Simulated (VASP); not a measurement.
# LiCe3Ni (Cmcm) in VASP: single point with PBE

Aim: the single point of LiCe3Ni with PBE.

Everything below comes from runs of VASP 6.6.1. Logs are shortened: lines on timing, memory, paths and dates and some standing lists are left out, and cuts for length are marked.

### Step 1. The structure

It takes space group Cmcm (No. 63, orthorhombic). The conventional cell has a = 3.862 Å, b = 12.564 Å, c = 9.180 Å, α = 90.00°, β = 90.00°, γ = 90.00°. Li (site symmetry m2m) is surrounded by 8 Ce at 2.80 to 3.18 Å. Around Ni (site symmetry 2/m) lie 6 Ce at 2.53 to 2.56 Å. Around Ce (site symmetry m2m) lie 2 Ni at 2.53 Å and 2 Li at 2.80 Å. Ce (site symmetry m) has 2 Ni at 2.56 Å as nearest neighbours.

The cell was built by a generator and needn't be a form met in nature.

### Step 2. Single point, PBE, collinear spin, twin_end start

Input file INCAR:

```
SYSTEM = LiCe3Ni
PREC = Accurate ; ENCUT = 520
EDIFF = 1E-7 ; ISMEAR = -1
SIGMA = 0.1 ; LREAL = .FALSE.
LASPH = .TRUE. ; NELM = 150
ALGO = Normal ; ISIF = 2
LWAVE = .FALSE. ; LCHARG = .FALSE.
ISPIN = 2 ; MAGMOM = 0.03 0.03 -0.01 -0.01 0.21 0.21 0.39 0.39 0.39 0.39
LORBIT = 11 ; LMAXMIX = 6
GGA = PE ; NBANDS = 64
```

Input file KPOINTS:

```
Automatic mesh
0
G
  5 3 2
  0 0 0
```

Input file POSCAR:

```
LiCe3Ni
1.0
    3.8616427500      0.0000000000      0.0000000000
    1.9308213800     -6.2819651400      0.0000000000
    0.0000000000      0.0000000000     -9.1795446400
Li Ni Ce
2 2 6
Direct
    0.7457000000      0.5086000000      0.7500000000
    0.2543000000      0.4914000000      0.2500000000
    0.0000000000      0.0000000000      0.0000000000
    0.0000000000      0.0000000000      0.5000000000
    0.0842000000      0.8316000000      0.7500000000
    0.9158000000      0.1684000000      0.2500000000
    0.6278000000      0.7444000000      0.0563000000
    0.3722000000      0.2556000000      0.5563000000
    0.3722000000      0.2556000000      0.9437000000
    0.6278000000      0.7444000000      0.4437000000
```

Potentials or basis: VASP PAW PBE potentials, release 64 (Li_sv, Ni, Ce).

The run is started by

```bash
$ cat potpaw_PBE.64/Li_sv/POTCAR potpaw_PBE.64/Ni/POTCAR potpaw_PBE.64/Ce/POTCAR > POTCAR
$ mpirun -np 1 vasp_std > vasp.out
```

OUTCAR:

```text
SYSTEM = LiCe3Ni
   PREC = Accurate
   ENCUT = 520
   EDIFF = 1E-7
   ISMEAR = -1
   LREAL = .FALSE.
   LASPH = .TRUE.
   NELM = 150
   ISIF = 2
   ISPIN = 2
   LORBIT = 11
   GGA = PE

 ion  position               nearest neighbor table
   1  0.746  0.509  0.750-   5 2.80   5 2.80
   2  0.254  0.491  0.250-   6 2.80   6 2.80
   3  0.000  0.000  0.000-   5 2.53   6 2.53   7 2.56   9 2.56   9 2.56   7 2.56
   4  0.000  0.000  0.500-   5 2.53   6 2.53  10 2.56   8 2.56  10 2.56   8 2.56
   5  0.084  0.832  0.750-   3 2.53   4 2.53   1 2.80   1 2.80
   6  0.916  0.168  0.250-   3 2.53   4 2.53   2 2.80   2 2.80
   7  0.628  0.744  0.056-   3 2.56   3 2.56
   8  0.372  0.256  0.556-   4 2.56   4 2.56
   9  0.372  0.256  0.944-   3 2.56   3 2.56
  10  0.628  0.744  0.444-   4 2.56   4 2.56

  LATTYP: Found a base centered orthorhombic cell.
 ALAT       =     3.8616427500
 B/A-ratio  =     3.2535195753
 C/A-ratio  =     2.3771087162

  Lattice vectors:

 A1 = (   1.9308213700,   6.2819651400,   0.0000000000)
 A2 = (   1.9308213800,  -6.2819651400,   0.0000000000)
 A3 = (   0.0000000000,   0.0000000000,  -9.1795446400)

Analysis of symmetry for initial positions (statically):
=====================================================================
 Subroutine PRICEL returns:
 Original cell was already a primitive cell.

 Routine SETGRP: Setting up the symmetry group for a
 base centered orthorhombic supercell.

 Subroutine GETGRP returns: Found  8 space group operations
 (whereof  4 operations were pure point group operations)
 out of a pool of  8 trial point group operations.

The static configuration has the point symmetry C_2h.
 The point group associated with its full space group is D_2h.

Analysis of symmetry for dynamics (positions and initial velocities):
=====================================================================
 Subroutine PRICEL returns:
 Original cell was already a primitive cell.

 Routine SETGRP: Setting up the symmetry group for a
 base centered orthorhombic supercell.

 Subroutine GETGRP returns: Found  8 space group operations
 (whereof  4 operations were pure point group operations)
 out of a pool of  8 trial point group operations.

The dynamic configuration has the point symmetry C_2h.
 The point group associated with its full space group is D_2h.

Analysis of structural, dynamic, and magnetic symmetry:
=====================================================================
 Subroutine PRICEL returns:
 Original cell was already a primitive cell.

 Routine SETGRP: Setting up the symmetry group for a
 base centered orthorhombic supercell.

 Subroutine GETGRP returns: Found  8 space group operations
 (whereof  4 operations were pure point group operations)
 out of a pool of  8 trial point group operations.

The overall configuration has the point symmetry C_2h.
 The point group associated with its full space group is D_2h.

 Subroutine INISYM returns: Found  8 space group operations
 (whereof  4 operations are pure point group operations),
 and found     1 'primitive' translations

----------------------------------------------------------------------------------------

                                     Primitive cell

  volume of cell :     222.6839

  direct lattice vectors                    reciprocal lattice vectors
[... 97 lines left out ...]
 -0.200000  0.333333  0.500000      2.000000
   k-points           NKPTS =     16   k-points in BZ     NKDIM =     16   number of bands    NBANDS=     64
   number of dos      NEDOS =    301   number of ions     NIONS =     10
   total plane-waves  NPLWV = 105000
   dimension x,y,z NGX =    30 NGY =   50 NGZ =   70
   dimension x,y,z NGXF=    60 NGYF=  100 NGZF=  140
   ions per type =               2   2   6
   NGX,Y,Z   is equivalent  to a cutoff of  12.92, 12.65, 12.68 a.u.
   NGXF,Y,Z  is equivalent  to a cutoff of  25.83, 25.30, 25.35 a.u.
 SYSTEM =  LiCe3Ni
   PREC   = accura    normal or accurate (medium, high low for compatibility)
   ISTART =      0    job   : 0-new  1-cont  2-samecut
   ICHARG =      2    charge: 1-file 2-atom 10-const
   ISPIN  =      2    spin polarized calculation?
   LNONCOLLINEAR =      F non collinear calculations
   LSORBIT =      F    spin-orbit coupling
   LASPH  =      T    aspherical Exc in radial PAW
   ENCUT  =  520.0 eV  38.22 Ry    6.18 a.u.   7.18 12.22 17.07*2*pi/ulx,y,z
   NELM   =    150;   NELMIN=  2; NELMDL= -5     # of ELM steps
   EDIFF  = 0.1E-06   stopping-criterion for ELM
   LREAL  =      F    real-space projection
   EDIFFG = 0.1E-05   stopping-criterion for IOM
   NSW    =      0    number of steps for IOM
   IBRION =     -1    ionic relax: 0-MD 1-quasi-New 2-CG
   NFREE  =      0    steps in history (QN), initial steepest desc. (CG)
   ISIF   =      2    stress and relaxation
   ISYM   =      2    0-nonsym 1-usesym 2-fastsym
   POTIM  = 0.5000    time-step for ionic-motion
   TEBEG  =    0.0;   TEEND  =   0.0 temperature during run
   PSTRESS=    0.0 pullay stress
   NELECT =      98.0000    total number of electrons
   NUPDOWN=      -1.0000    fix difference up-down
   EMIN   =  10.00;   EMAX   =-10.00  energy-range for DOS
   EFERMI =   0.00;   METHOD = LEGACY
   ISMEAR =    -1;   SIGMA  =   0.10  broadening in eV -4-tet -1-fermi 0-gaus
   EFERMI_NEDOS =   21; number of points for ismear=-14 and -15
   IALGO  =     38    algorithm
   IMIX   =      4    mixing-type and parameters
     AMIX     =   0.40;   BMIX     =  1.00
     AMIX_MAG =   1.60;   BMIX_MAG =  1.00
  volume/ion in A,a.u.               =      22.27       150.27
  Fermi-wavevector in a.u.,A,eV,Ry     =   1.245243  2.353167 21.097587  1.550629
  Thomas-Fermi vector in A             =   2.379473
   LORBIT       =     11    0 simple, 1 ext, 2 COOP (PROOUT), +10 PAW based schemes
   GGA     = PE    functional components
   LHFCALC =     F    Hartree Fock is set to
   AEXX    =    0.0000 exact exchange contribution
   IVDW    =     0    specifies the selected vdW correction
   LEPSILON=     F    determine dielectric tensor
   LRPA    =     F    only Hartree local field effects (RPA)
 spin polarized calculation
  energy-cutoff  :      520.00
  volume of cell :      222.68
 maximum number of plane-waves:      6016
 NGX is ok and might be reduce to    30
   NGX = 15   NGY = 25   NGZ = 35

 number of electron      97.9999972 magnetization       2.3189974

 Free energy of the ion-electron system (eV)
  ---------------------------------------------------
  ext. energy  EPLUGINS =         0.00000000
  ---------------------------------------------------
  free energy    TOTEN  =       -47.16444183 eV

  energy without entropy =      -46.16427753  energy(sigma->0) =      -46.66435968

 E-fermi :   7.8856     XC(G=0): -10.6768

 val. band max:        7.8828351765   @ k =   0.4000   0.3333   0.5000
 cond. band min:       7.8867654925   @ k =   0.2000   0.0000   0.0000
 fundamental gap:      0.0039303159
 Fermi energy:         7.8856395056

 spin component 1

 k-point     1 :       0.0000    0.0000    0.0000
  band No.  band energies     occupation
      1     -37.9751      1.00000
      2     -37.9751      1.00000
      3     -26.7815      1.00000
      4     -26.6647      1.00000
      5     -26.5977      1.00000
      6     -26.5242      1.00000
[... 1013 lines left out ...]
     60       8.2233      0.03303
     61       8.2506      0.02534
 Fermi energy:         7.8856395056

 spin component 2

 k-point     1 :       0.0000    0.0000    0.0000
  band No.  band energies     occupation
      1     -37.9665      1.00000
      2     -37.9664      1.00000
      3     -26.6292      1.00000
      4     -26.4842      1.00000
      5     -26.4645      1.00000
      6     -26.3611      1.00000
[... 1013 lines left out ...]
     60       8.4085      0.00533
     61       8.4263      0.00447
 [bands above 61 left out]

------------------------ aborting loop because EDIFF is reached ----------------------------------------

  FORCE on cell =-STRESS in cart. coord.  units (eV):
  Direction    XX          YY          ZZ          XY          YZ          ZX
  --------------------------------------------------------------------------------------
  -------------------------------------------------------------------------------------
  Total       17.2370410     15.2694178     15.4083462     -0.0000000     -0.0000000      0.0000000
  in kB      124.0179488    109.8611918    110.8607616     -0.0000001     -0.0000000      0.0000000
  external PRESSURE =     114.9133007 kB  Pullay stress =       0.0000000 kB

 VOLUME and BASIS-vectors are now :
 -----------------------------------------------------------------------------
  energy-cutoff  :      520.00
  volume of cell :      222.68
      direct lattice vectors                 reciprocal lattice vectors
     3.861642750  0.000000000  0.000000000     0.258957150  0.079592928  0.000000000
     1.930821380 -6.281965140  0.000000000     0.000000000 -0.159185856  0.000000000
     0.000000000  0.000000000 -9.179544640     0.000000000  0.000000000 -0.108937866

 POSITION                                       TOTAL-FORCE (eV/Angst)
 -----------------------------------------------------------------------------------
      3.86164     -3.19501     -6.88466        -0.000000      0.715473     -0.000000
      1.93082     -3.08696     -2.29489         0.000000     -0.715473      0.000000
      0.00000      0.00000      0.00000         0.000000      0.000000      0.000000
      0.00000      0.00000     -4.58977        -0.000000      0.000000      0.000000
      1.93082     -5.22408     -6.88466        -0.000000      0.050117      0.000000
      3.86164     -1.05788     -2.29489         0.000000     -0.050117      0.000000
      3.86164     -4.67629     -0.51681        -0.000000      1.238698     -0.405906
      1.93082     -1.60567     -5.10658         0.000000     -1.238698     -0.405906
      1.93082     -1.60567     -8.66274         0.000000     -1.238698      0.405906
      3.86164     -4.67629     -4.07296        -0.000000      1.238698      0.405906
 -----------------------------------------------------------------------------------
    total drift:                                0.000000     -0.000000     -0.000000

  FREE ENERGIE OF THE ION-ELECTRON SYSTEM (eV)
  ---------------------------------------------------
  free  energy   TOTEN  =       -47.1644418292 eV

  energy  without entropy=      -46.1642775265  energy(sigma->0) =      -46.66435968

 total charge

# of ion       s       p       d       f       tot
--------------------------------------------------
    1        2.066   0.084   0.000   0.000   2.150
    2        2.066   0.084   0.000   0.000   2.150
    3        0.751   0.493   8.445   0.000   9.689
    4        0.751   0.493   8.445   0.000   9.689
    5        2.105   5.592   1.191   1.020   9.909
    6        2.105   5.592   1.191   1.020   9.909
    7        2.103   5.599   1.147   1.014   9.864
    8        2.103   5.599   1.147   1.014   9.864
    9        2.103   5.599   1.147   1.014   9.864
   10        2.103   5.599   1.147   1.014   9.864
--------------------------------------------------
tot         18.257  34.734  23.860   6.098  82.949

 magnetization (x)

# of ion       s       p       d       f       tot
--------------------------------------------------
    1        0.001   0.004   0.000   0.000   0.005
    2        0.001   0.004   0.000   0.000   0.005
    3       -0.001   0.009  -0.013   0.000  -0.005
    4       -0.001   0.009  -0.013   0.000  -0.005
    5        0.000   0.003   0.025   0.148   0.176
    6        0.000   0.003   0.025   0.148   0.176
    7        0.002   0.003   0.046   0.324   0.374
    8        0.002   0.003   0.046   0.324   0.374
    9        0.002   0.003   0.046   0.324   0.374
   10        0.002   0.003   0.046   0.324   0.374
--------------------------------------------------
tot          0.006   0.042   0.208   1.592   1.848
```

Run time: 45 min. Hardware: 1 thread of Intel Xeon Platinum 8488C (Sapphire Rapids), shared host; peak memory 0.58 GiB.

What came out:

| Quantity | Value |
| --- | --- |
| Free energy | -47.1644 eV |
| Largest force | 1.304 eV/Å |
| Band gap on the k mesh | none (metal or under the smearing width) |
| Net moment | 2.32 μB per cell |
| Site moments | Li +0.01; Ni -0.01; Ce +0.18, +0.37 μB |
| Valence electrons inside the program's atomic spheres | Li 2.15; Ni 9.69; Ce 9.91, 9.86 |

Forces in eV/Å, atoms in the order of the input:
```
Li   0.000  0.715  0.000
Li   0.000 -0.715  0.000
Ni   0.000  0.000  0.000
Ni   0.000  0.000  0.000
Ce   0.000  0.050  0.000
Ce   0.000 -0.050  0.000
Ce   0.000  1.239 -0.406
Ce   0.000 -1.239 -0.406
Ce   0.000 -1.239  0.406
Ce   0.000  1.239  0.406
```

Levels at points of the mesh, in eV from the Fermi level:
Spin up:
```tsv
k point	band 46	band 47	band 48	band 49	band 50	band 51	band 52	band 53	band 54	band 55
(0.00, 0.00, 0.00)	-0.39	-0.30	-0.08	-0.06	-0.01	0.03	0.09	0.14	0.22	0.26
(0.00, 0.00, 0.50)	-0.64	-0.18	-0.18	0.05	0.05	0.16	0.16	0.20	0.20	0.23
```
Spin down:
```
           k point  band 46  band 47  band 48  band 49  band 50  band 51
(0.00, 0.00, 0.00)    -0.26    -0.19     0.05     0.12     0.15     0.24
(0.00, 0.00, 0.50)    -0.51    -0.06    -0.06     0.25     0.25     0.36
```

Caveat: the cutoff is under 1.25 times the usual one of these potentials, so pressure, stress and relaxed cells hold a basis-set (Pulay) error; the magnetic or orbital state may not be the lowest; spin-orbit coupling is left out, which moves the levels of the heavy elements; without U or exact exchange the f levels are misplaced, which can close gaps and shift moments and volumes; forces of over 1 eV/Å show positions far from the minimum, so gaps and moduli don't describe the material at rest. The state reached can hang on the start; a lower one may exist.
